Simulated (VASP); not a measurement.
Input:

```
CELL_PARAMETERS angstrom
      3.80773     0.00000     0.00000
      0.00000     3.80773     0.00000
      0.00000     0.00000     3.80773
ATOMIC_POSITIONS crystal
  W  0.00000 0.00000 0.00000
  O  0.00000 0.00000 0.50000
  O  0.50000 0.00000 0.00000
  O  0.00000 0.50000 0.00000
```

Method: r2SCAN meta-GGA, VASP's PBE PAW potentials (set 64) (plane waves; VASP 6.6.1). Numerical set-up: 520 eV cut-off, 13×13×13 Γ-centred mesh, Gaussian smearing of 0.010 eV, potentials W_sv O.

Q: Give the direction-averaged independent-particle dielectric function (no local fields, no excitons; a broadening of 0.1 eV leaves a tail below the gap, and fine structure carries the noise of the k-mesh).

A: 
| ħω (eV) | ε₁ | ε₂ |
|---|---|---|
| 0.00 | 7.77 | 0.00 |
| 0.20 | 7.80 | 0.00 |
| 0.50 | 7.92 | 0.00 |
| 0.70 | 8.06 | 0.00 |
| 1.00 | 8.40 | 0.00 |
| 1.20 | 8.74 | 0.00 |
| 1.50 | 9.57 | 0.00 |
| 1.70 | 10.56 | 0.00 |
| 2.00 | 12.32 | 3.96 |
| 2.30 | 11.79 | 0.47 |
| 2.50 | 12.08 | 15.69 |
| 2.80 | 2.35 | 6.22 |
| 3.00 | 5.64 | 0.59 |
| 3.30 | 7.98 | 4.99 |
| 3.50 | 4.54 | 13.12 |
| 3.80 | 3.08 | 5.43 |
| 4.10 | 4.89 | 7.84 |
| 4.30 | 2.35 | 9.35 |
| 4.60 | 2.18 | 3.60 |
| 4.80 | 3.03 | 7.63 |
| 5.10 | 1.59 | 6.55 |
| 5.30 | 0.79 | 7.76 |
| 5.60 | -1.83 | 7.20 |
| 5.80 | -2.21 | 4.03 |
| 6.10 | -1.37 | 2.19 |
| 6.40 | -0.58 | 0.85 |
| 6.60 | 0.27 | 0.29 |
| 6.90 | 1.19 | 1.67 |
| 7.10 | 1.70 | 0.45 |
| 7.40 | 1.51 | 2.72 |
| 7.60 | 1.52 | 0.67 |
| 7.90 | 2.58 | 1.90 |
| 8.20 | 2.25 | 2.43 |
| 8.40 | 2.46 | 0.63 |
| 8.70 | 3.47 | 2.33 |
| 8.90 | 3.28 | 4.19 |
| 9.20 | 2.09 | 3.53 |
| 9.40 | 1.81 | 3.99 |
| 9.70 | 0.90 | 5.87 |
| 10.00 | 0.78 | 2.47 |
ε₂ peaks at 2.1 eV (height 11.3), 2.6 eV (height 21.0), 3.5 eV (height 13.1), 4.2 eV (height 12.4), 5.5 eV (height 8.7); ε₁(0) averages 7.77, so the electronic refractive index below the gap tends to √7.77 = 2.79.

The structure comes from a computed database's WO3 entry (Pm-3m); how it stands against other phases isn't given here. It was relaxed first.
